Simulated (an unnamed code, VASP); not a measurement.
# One calculation of AlPCl2, two programs

```
CELL_PARAMETERS angstrom
3.92988 0.00000 0.00000
-1.96494 3.40337 0.00000
0.00000 0.00000 33.96000
ATOMIC_POSITIONS crystal
Al 0.33333 0.66667 0.48328
P 0.66667 0.33333 0.46068
Cl 0.33333 0.66667 0.54505
Cl 0.66667 0.33333 0.39968
```

The cell was built by a generator and needn't be a form met in nature.

Alike in both runs: functional PBE; dispersion D3(BJ); k mesh 9 × 9 × 1; occupations gaussian, width 0.02 eV; no spin polarisation.

The unnamed code relaxed the structure, and its values are those at the end. VASP's run is a single point on that final structure, the one shown.

```csv
,VASP,unnamed code
version,VASP 6.6.1,unnamed code
potentials or method,"VASP PAW PBE potentials, release 64 (Al, P, Cl)","scalar-relativistic, plane waves, PAW"
plane-wave cutoff (eV),520,420
valence electrons in the cell,22,22
```

The unnamed code gave:

- gap on the k mesh at the Fermi level (eV): 1.89
- least direct gap on the mesh (eV): 1.89
- rms of the force components (eV/Å): 0.001

Question: Which values does VASP return?

Answer: gap on the k mesh at the Fermi level (eV): 1.90; least direct gap on the mesh (eV): 1.90; rms of the force components (eV/Å): 0.043.
